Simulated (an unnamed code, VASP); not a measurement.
## Hf2CO2 (Hf2CO2 MXene monolayer) in two plane-wave programs

Wanted: the spread between two codes on one cell, functional and k mesh. The cell is taken from a series of runs on this material, whose earlier steps may have relaxed, scaled, displaced or heated it; both programs get it as it stands.

Calculated with the unnamed code; plane waves, with VASP 6.6.1 beside it; r2SCAN with D4.

## Step 1: The starting structure

The cell holds 5 atoms: 2 O, 2 Hf and 1 C. Cell: a = 3.256 Å, b = 3.256 Å, c = 22.593 Å, α = 90.0°, β = 90.0°, γ = 120.0°. Vacuum lies along c.

## Step 2: unnamed code: single point, r2SCAN with D4

The unnamed code runs on its default PAW (the set named soft_2) files.

A single point takes one fixed geometry, so differences don't come from the geometry; what else differs is listed under the comparison.

The input, input.yaml:

```yaml
crystal:
  lattice:
    - [3.2558402619, 0.0, 0.0]
    - [-1.627920131, 2.8196403775, 0.0]
    - [0.0, 0.0, 22.5932085558]
  atoms:
    - { symbol: O, position: [0.3333333333, 0.6666666667, 0.3983497952] }
    - { symbol: Hf, position: [0.6666666667, 0.3333333333, 0.4391062963] }
    - { symbol: C, position: [0.0, 0.0, 0.5] }
    - { symbol: Hf, position: [0.3333333333, 0.6666666667, 0.5608937037] }
    - { symbol: O, position: [0.6666666667, 0.3333333333, 0.6016502048] }
kpoints:
  mp_grid: { grid: [18, 18, 1] }
  band_path:
    path: [[0, 0, 0], [0.5, 0, 0], [0.33333333, 0.33333333, 0], [0, 0, 0]]
    npoints: 16
hamiltonian:
  xc: r2scan
  dispersion: d4
scf:
  occupations: { method: fermi_dirac, width: 0.02585 }
  convergence: { dr2_threshold: 1.0e-10 }
efield:
  axis: 3
  dipole_correction: true
  ramp_position: 0.97
  ramp_width: 0.06
  amplitude: 0
output:
  dos: { projected: true, e_range: [-6, 5] }
  bader: true
  write_potential: true
  write_density: true
  volumetric_format: npy
  elf: true
```

Run with:

```console
dft run input.yaml --threads 4 --pin off --max-ram 6144MiB --backend cpu --events-out ev --progress --plain --runs-dir out
```

Numbers of over 12 decimals in the logs are rounded to 6 here.

The log of the run:

```text
Engine: dft, x86_64-unknown-linux-gnu
Pseudopotentials: kind: paw
Pseudopotential: O, paw, valence charge 6, recommended cutoff 500 eV (meta_gga), O.paw
Pseudopotential: Hf, paw, valence charge 26, recommended cutoff 500 eV (meta_gga), Hf.paw
Pseudopotential: C, paw, valence charge 4, recommended cutoff 500 eV (meta_gga), C.paw
Functional definition: r2SCAN
  parameter k0 = 0.174
  parameter k1 = 0.065
  parameter a1 = 4.9479
  exchange = r2scan_x(k0 = k0, k1 = k1, a1 = a1)
  correlation = r2scan_c
Crystal: 5 atoms, lattice volume = 207.412 Å³
Basis set: ecut = 500 eV, 5189 PW (Γ), exchange–correlation on 96×96×720 points (64 copies of the dense FFT grid, shifted against one another)
Bands: 41, of which v1, the nominal top of the filled ones, is band 34 counted from 1 (33 counted from 0)
Symmetry: 6 space group operations
k-points: 37 of 324 (time reversal used)
Non-local potential: O, projectors of the file, l = 0: 2, l = 1: 2, l = 2: 1
Non-local potential: Hf, projectors of the file, l = 0: 3, l = 1: 2, l = 2: 2, l = 3: 3
Non-local potential: C, projectors of the file, l = 0: 2, l = 1: 2, l = 2: 1
PAW form: soft (Blöchl's): semilocal exchange-correlation on the pseudo side does not see the compensation charge
PAW frozen core: O, regenerated for the run's functional (the file was generated under x = pbe(κ = 0.804, μ = 0.219515), c = pbe(β = 0.066725))
PAW frozen core: Hf, regenerated for the run's functional (the file was generated under x = pbe(κ = 0.804, μ = 0.219515), c = pbe(β = 0.066725))
PAW frozen core: C, regenerated for the run's functional (the file was generated under x = pbe(κ = 0.804, μ = 0.219515), c = pbe(β = 0.066725))
PAW one-centre angular grid: O, 302 points (default); XC on 160 Gauss nodes
PAW one-centre angular grid: Hf, 974 points (default); XC on 160 Gauss nodes
PAW one-centre angular grid: C, 302 points (default); XC on 239 of its mesh's 2573 points in the sphere
Initial density: superposition of atomic densities (neutral atoms: chi_scale 0, normalization atom), corrected by the library's trained network
Initial wavefunctions: pseudopotential atomic-orbital guess
Functional: x = r2scan, c = r2scan; τ floored in thin density (d = 2e-4 eV/Å³)
SCF iter   1: F=—  HF=-32862.370480 eV  |F-HF|=—  |Δ(HF+E_count)|=         —  Δρ=6.32e-3  dr2=7.36e-2  dr2_τ=3.52e-1  ethr=1.77e-3  p=0.000 e·Å  D=2.24e-13 V/Å  ΔV_dip=-0.00 eV  dr2_dipole=1.22e-13  V_vac-E_F(+/−)=5.09/5.09 eV  ⟨swp⟩=7.9  Hψ=6352  notcnv=0  defer=3
efield: sawtooth ramp at fractional position 0.9700 (set: `efield.ramp_position`, or a place that a band, a saddle search or an elastic batch's reference lends), width 0.0600; the density the first Hamiltonian is built on has a dipole p = 0.000 e·Å; the dipole correction subtracts the counter field D = 2.24e-13 V/Å, which shifts the + side's vacuum level by -0.00 eV against the − side's; the planar-averaged density in the ramp window peaks in size at 3.6e-6 e/Å³
preconditioner: auto → Resta (q_TF=auto, 2.266 Å⁻¹)  ε∞=2.2  [insulator: Δε(μ)=1.310 eV  Ē_g=18.582 eV  σ=0.026 eV  W_gap=1.00  n_scr=34 (ndim 8)  ℏωp=20.6 eV  f_vac=0.688  D(μ)=0.00/eV (n_scr^D=0)  ε∞_Penn≈2.2  vacuum switching on, ρ_ref=2.5e-2 e/Å³]
SCF iter   2: F=—  HF=-32862.451172 eV  |F-HF|=—  |Δ(HF+E_count)|=   8.07e-2  Δρ=2.99e-3  dr2=1.30e-2  dr2_τ=2.24e-3  ethr=1.08e-4  p=0.000 e·Å  D=5.10e-7 V/Å  ΔV_dip=-0.00 eV  dr2_dipole=6.41e-10  V_vac-E_F(+/−)=4.89/4.89 eV  ⟨swp⟩=3.1  Hψ=3508  notcnv=0  defer=39
SCF iter   3: F=—  HF=-32862.452524 eV  |F-HF|=—  |Δ(HF+E_count)|=   1.35e-3  Δρ=1.94e-3  dr2=3.68e-3  dr2_τ=6.31e-4  ethr=1.92e-5  p=-0.000 e·Å  D=-6.43e-6 V/Å  ΔV_dip=0.00 eV  dr2_dipole=1.97e-9  V_vac-E_F(+/−)=4.87/4.87 eV  ⟨swp⟩=3.3  Hψ=3796  notcnv=0  defer=39
SCF iter   4: F=—  HF=-32862.454020 eV  |F-HF|=—  |Δ(HF+E_count)|=   1.50e-3  Δρ=9.95e-4  dr2=2.08e-3  dr2_τ=1.69e-4  ethr=5.42e-6  p=0.000 e·Å  D=1.41e-5 V/Å  ΔV_dip=-0.00 eV  dr2_dipole=9.20e-9  V_vac-E_F(+/−)=4.84/4.84 eV  ⟨swp⟩=2.1  Hψ=2638  notcnv=0  defer=39
SCF iter   5: F=—  HF=-32862.454072 eV  |F-HF|=—  |Δ(HF+E_count)|=   5.17e-5  Δρ=1.98e-4  dr2=9.20e-5  dr2_τ=1.35e-5  ethr=3.06e-6  p=-0.000 e·Å  D=-1.31e-5 V/Å  ΔV_dip=0.00 eV  dr2_dipole=9.33e-9  V_vac-E_F(+/−)=4.82/4.82 eV  ⟨swp⟩=2.0  Hψ=2554  notcnv=0  defer=39
SCF iter   6: F=—  HF=-32862.454099 eV  |F-HF|=—  |Δ(HF+E_count)|=   2.73e-5  Δρ=7.92e-5  dr2=8.15e-6  dr2_τ=9.27e-7  ethr=1.35e-7  p=0.000 e·Å  D=7.79e-6 V/Å  ΔV_dip=-0.00 eV  dr2_dipole=2.74e-9  V_vac-E_F(+/−)=4.81/4.81 eV  ⟨swp⟩=2.7  Hψ=2350  notcnv=0  defer=39
SCF iter   7: F=—  HF=-32862.454105 eV  |F-HF|=—  |Δ(HF+E_count)|=   6.26e-6  Δρ=3.39e-5  dr2=2.84e-6  dr2_τ=3.37e-7  ethr=1.20e-8  p=-0.000 e·Å  D=-3.22e-5 V/Å  ΔV_dip=0.00 eV  dr2_dipole=5.21e-8  V_vac-E_F(+/−)=4.80/4.80 eV  ⟨swp⟩=2.6  Hψ=2855  notcnv=0  defer=39
SCF iter   8: F=—  HF=-32862.454154 eV  |F-HF|=—  |Δ(HF+E_count)|=   4.86e-5  Δρ=1.31e-5  dr2=1.07e-6  dr2_τ=4.02e-8  ethr=4.18e-9  p=0.000 e·Å  D=6.41e-5 V/Å  ΔV_dip=-0.00 eV  dr2_dipole=2.07e-7  V_vac-E_F(+/−)=4.80/4.80 eV  ⟨swp⟩=2.1  Hψ=2550  notcnv=0  defer=39
SCF iter   9: F=—  HF=-32862.454154 eV  |F-HF|=—  |Δ(HF+E_count)|=   1.22e-7  Δρ=5.90e-6  dr2=6.27e-8  dr2_τ=7.99e-9  ethr=1.57e-9  p=-0.000 e·Å  D=-4.80e-6 V/Å  ΔV_dip=0.00 eV  dr2_dipole=1.50e-9  V_vac-E_F(+/−)=4.80/4.80 eV  ⟨swp⟩=2.1  Hψ=1713  notcnv=0  defer=39
SCF iter  10: F=—  HF=-32862.454154 eV  |F-HF|=—  |Δ(HF+E_count)|=   2.17e-8  Δρ=1.37e-6  dr2=3.19e-9  dr2_τ=7.19e-10  ethr=9.22e-11  p=0.000 e·Å  D=1.39e-6 V/Å  ΔV_dip=-0.00 eV  dr2_dipole=8.04e-11  V_vac-E_F(+/−)=4.80/4.80 eV  ⟨swp⟩=3.2  Hψ=3167  notcnv=0  defer=39
SCF iter  11: F=—  HF=-32862.454154 eV  |F-HF|=—  |Δ(HF+E_count)|=   5.36e-9  Δρ=5.80e-7  dr2=6.02e-10  dr2_τ=1.31e-10  ethr=4.68e-12  p=-0.000 e·Å  D=-3.59e-7 V/Å  ΔV_dip=0.00 eV  dr2_dipole=7.43e-13  V_vac-E_F(+/−)=4.80/4.80 eV  ⟨swp⟩=2.4  Hψ=2976  notcnv=0  defer=39
SCF iter  12: F=—  HF=-32862.454154 eV  |F-HF|=—  |Δ(HF+E_count)|=  7.28e-11  Δρ=2.40e-7  dr2=1.25e-10  dr2_τ=2.31e-11  ethr=1.00e-12  p=-0.000 e·Å  D=-1.99e-7 V/Å  ΔV_dip=0.00 eV  dr2_dipole=1.40e-12  V_vac-E_F(+/−)=4.80/4.80 eV  ⟨swp⟩=2.3  Hψ=2879  notcnv=0  defer=39
SCF iter  13: F=-32862.454154 eV  HF=-32862.454154 eV  |F-HF|=7.28e-12  |Δ(HF+E_count)|=  4.37e-11  Δρ=1.15e-7  dr2=2.26e-11  dr2_τ=3.42e-12  ethr=1.00e-12  p=-0.000 e·Å  D=-8.60e-8 V/Å  ΔV_dip=0.00 eV  dr2_dipole=1.94e-13  V_vac-E_F(+/−)=4.80/4.80 eV  ⟨swp⟩=12.1  Hψ=5227  notcnv=0
SCF 1 converged in 13 iterations: F = -32862.454154 eV  dr2 = 2.26e-11
  greatest PAW one-centre occupation: 0.998 electrons in one spin orbital (limit 2), on the Hf atom at site 3 (counted from 0), in its partial waves of l = 3
NSCF: frozen V_eff on 49 k-points
efield: sawtooth ramp at fractional position 0.9700 (kept from the solve that this one continues, or follows in the run), width 0.0600; the density the first Hamiltonian is built on has a dipole p = -0.000 e·Å; the dipole correction subtracts the counter field D = -8.60e-8 V/Å, which shifts the + side's vacuum level by +0.00 eV against the − side's; the planar-averaged density in the ramp window peaks in size at 2.5e-6 e/Å³
WARN: The output density's exchange-correlation potential varies sharply where the density is thin. Do not read a vacuum level from v_tot or v_xc, or from such a field of the output density. On a cell that repeats whose density bears no net charge and no dipole along the vacuum's axis use v_es (v_loc + v_h of the components); under efield.dipole_correction with no amplitude use v_es + v_field, which holds any externa [...]
SCF converged after 13 iterations
Free energy (F): -32862.454154 eV
Harris-Foulkes:  -32862.454154 eV  (|F-HF|=7.28e-12)
Internal energy: -32862.454154 eV  (E = F + TS)
E sigma→0 (E₀):  -32862.454154 eV
Fermi energy:    1.837637 eV
Dipole field:    D = 0.000000 V/Å  (p = 0.000001 e·Å, saw-weighted, corrected)
Work function:   Φ+ = 4.8015 eV   Φ− = 4.8015 eV
Levels:          The Fermi level and band energies are counted from a zero that moves with the ramp; work functions are not
--- Per-component energies (eV) ---
  E_band       = -1051.798337
  E_kinetic    = 1286.425579
  E_local      = -108697.708696  (includes V_loc(G=0)·N_el)
  E_nonlocal   = -2373.824682
  E_hartree    = 53394.513143
  E_xc         = -762.203544
  E_vxc        = -864.910881  (∫ρ·V_xc dr)
  E_paw        = -14324.729933  (= ΣΔE_a)
  E_vpaw       = 2763.269170  (= ΣTr[D̂ρ^β])
  E_aug_tail   = 0.002067  (compensation charges beyond the density's cutoff)
  E_vtau       = 45.922790  (kinetic-family band-sum trace: ∫τ·v_τ [+ j·A + Jᵃ·Aᵃ] dr)
  E_efield     = 0.000000  (sawtooth field / dipole correction)
  E_vefield    = 0.000000  (∫n·V_field dr)
  E_ewald      = 38614.771632
  E_disp       = -0.254109  (pairwise vdW)
  E_core_change = 0.554388  (= ΣΔE_core)
  E_smearing   = -0.000000  (= −TS)
  E_closure    = -0.000000  (closes the sum)
  Σ components = -32862.454154   (vs F -32862.454154, Δ=0.00e0)
--- Band table (eV; the first three rows and the last of 37) ---
  k-point 0: bands = [... 30 lower, -3.3526, -0.2427, 1.2138, 1.2138, 3.7826, 3.7826, 4.1238, 5.4991, ... 3 higher]
  k-point 1: bands = [... 30 lower, -3.2944, -0.1676, 0.9234, 1.0898, 3.7938, 3.9408, 4.1623, 5.5179, ... 3 higher]
  k-point 2: bands = [... 30 lower, -3.1495, -0.0206, 0.2738, 0.8053, 3.5948, 4.3111, 4.4245, 5.6041, ... 3 higher]
  k-point 36: bands = [... 30 lower, -2.9590, -1.3902, -1.3745, -1.3745, 4.1059, 5.1432, 5.1432, 6.0855, ... 3 higher]
--- Bader charges: 5 sites ---
  site symbol  charge [e]  shift [e]
     0      O     -1.3367     0.0029
     1     Hf      2.4154     0.0032
     2      C     -2.1573     0.0005
     3     Hf      2.4154     0.0032
     4      O     -1.3368     0.0029
  estimated error of the sums over rays = 4.5e-4 e
```

Elapsed: 29 s, on 4 threads of Intel Xeon Platinum 8488C (Sapphire Rapids), shared host; peak memory 1.2 GiB.

In the SCF lines HF is the Harris–Foulkes energy and dr2 the Hartree energy of the density residual, in eV; the loop may stop once dr2 is under the threshold and the program's other checks hold. Hψ counts applications of the Hamiltonian.

## Step 3: VASP: single point, r2SCAN with D4

The same cell, functional, mesh and smearing now go to VASP, with its own data sets.

Lines of VASP's logs that name or quote its potential files are left out.

The input, INCAR:

```
SYSTEM = Hf2CO2
PREC = Accurate
ENCUT = 580
EDIFF = 1E-06
NELM = 120
ISMEAR = -1
SIGMA = 0.02585
LREAL = .FALSE.
ALGO = Normal
METAGGA = R2SCAN
IVDW = 13
VDW_S6 = 1
VDW_S8 = 0.6018749
VDW_A1 = 0.51559235
VDW_A2 = 5.77342911
LASPH = .TRUE.
NBANDS = 24
LORBIT = 11
LWAVE = .FALSE.
LCHARG = .FALSE.
ISIF = 2
LDIPOL = .TRUE.
IDIPOL = 3
DIPOL = 0.5 0.5 0.5
LVHAR = .TRUE.
GGA_COMPAT = .FALSE.
EFERMI = MIDGAP
NELMDL = -8
LMIXTAU = .TRUE.
KPAR = 2
```

The input, POSCAR:

```
Hf2CO2
1.0
    3.2558402619      0.0000000000      0.0000000000
   -1.6279201310      2.8196403775      0.0000000000
    0.0000000000      0.0000000000     22.5932085558
O Hf C
2 2 1
Direct
    0.3333333333      0.6666666667      0.3983497952
    0.6666666667      0.3333333333      0.6016502048
    0.6666666667      0.3333333333      0.4391062963
    0.3333333333      0.6666666667      0.5608937037
    0.0000000000      0.0000000000      0.5000000000
```

The input, KPOINTS:

```
Automatic mesh
0
Gamma
18 18 1
0 0 0
```

The projector-augmented-wave data sets are O, Hf_pv and C (PBE family, release 64).

Run with:

```console
mpirun -np 2 vasp_std
```

The log of the run:

```text
[banner, memory and clock lines left out]
running    2 mpi-ranks, on    1 nodes
 distrk:  each k-point on    1 cores,    2 groups
 distr:  one band on    1 cores,    1 groups

 POSCAR found type information on POSCAR O HfC
 POSCAR found :  3 types and       5 ions
|                                                                             |
|               ----> ADVICE to this user running VASP <----                  |
|                                                                             |
|     You enforced a specific xc type in the INCAR file but a different       |
|     [... a line on the potential file left out ...]
|     I HOPE YOU KNOW WHAT YOU ARE DOING!                                     |
|                                                                             |

 LDA part: xc-table for (None), standard interpolation
 POSCAR, INCAR and KPOINTS ok, starting setup
 FFT: planning ... GRIDC
 FFT: planning ... GRID_SOFT
 FFT: planning ... GRID
 WAVECAR not read
 entering main loop
       N       E                     dE             d eps       ncg     rms          rms(c)
DAV:   1     0.176511433411E+03    0.17651E+03   -0.19665E+04  2080   0.136E+03
DAV:   2    -0.115666754796E+03   -0.29218E+03   -0.28630E+03  2416   0.314E+02
DAV:   3    -0.142855720259E+03   -0.27189E+02   -0.27031E+02  2280   0.893E+01
DAV:   4    -0.143397285032E+03   -0.54156E+00   -0.54081E+00  2288   0.142E+01
DAV:   5    -0.143409937386E+03   -0.12652E-01   -0.12648E-01  2320   0.202E+00
DAV:   6    -0.143410463333E+03   -0.52595E-03   -0.52591E-03  2344   0.415E-01
DAV:   7    -0.143410485228E+03   -0.21895E-04   -0.21894E-04  2320   0.787E-02
DAV:   8    -0.143410486275E+03   -0.10474E-05   -0.10473E-05  2224   0.175E-02    0.869E+01
DAV:   9    -0.132498865576E+03    0.10912E+02   -0.38976E+01  2200   0.315E+01    0.644E+01
DAV:  10    -0.126902530591E+03    0.55963E+01   -0.83033E+00  2008   0.191E+01    0.726E+00
DAV:  11    -0.130398286822E+03   -0.34958E+01   -0.66788E+00  1920   0.144E+01    0.854E+00
DAV:  12    -0.125086047926E+03    0.53122E+01   -0.48114E+00  1808   0.117E+01    0.112E+01
DAV:  13    -0.125732344835E+03   -0.64630E+00   -0.17416E+00  1808   0.843E+00    0.158E+00
DAV:  14    -0.125681619478E+03    0.50725E-01   -0.52773E-02  2432   0.154E+00    0.157E+00
[...]
DAV:  33    -0.125035552423E+03    0.31334E-02   -0.49608E-03  1952   0.701E-01    0.310E-01
DAV:  34    -0.125033237810E+03    0.23146E-02   -0.46726E-04  2272   0.211E-01    0.346E-01
DAV:  35    -0.125031119166E+03    0.21186E-02   -0.97898E-03  1776   0.685E-01    0.347E-01
DAV:  36    -0.125029747226E+03    0.13719E-02   -0.21204E-04  2424   0.107E-01    0.366E-01
DAV:  37    -0.125029388261E+03    0.35897E-03   -0.10911E-04  2208   0.799E-02    0.394E-01
DAV:  38    -0.125028839444E+03    0.54882E-03   -0.22483E-04  2264   0.129E-01    0.372E-01
DAV:  39    -0.125029309254E+03   -0.46981E-03   -0.29862E-05  2192   0.404E-02    0.333E-01
DAV:  40    -0.125029309674E+03   -0.42073E-06   -0.18290E-06  1744   0.102E-02
   1 F= -.12528420E+03 E0= -.12528420E+03  d E =-.188060E-12
```

[end of part 1 of 2]

[Lines on the potential files, build, host, timing and source positions are cut from VASP's logs without a mark.]

[Logs are printed without paths, hosts, clocks, repeated set-up lines and the standing remarks that a program may print on its own settings, such as how far it seeks lower states.]

[Hosts, paths, dates, database ids (printed as entryN), source tags and the programs' standing remarks are cut or masked in the printed files.]

[VASP runs that did not converge can be left out without a line of their own.]
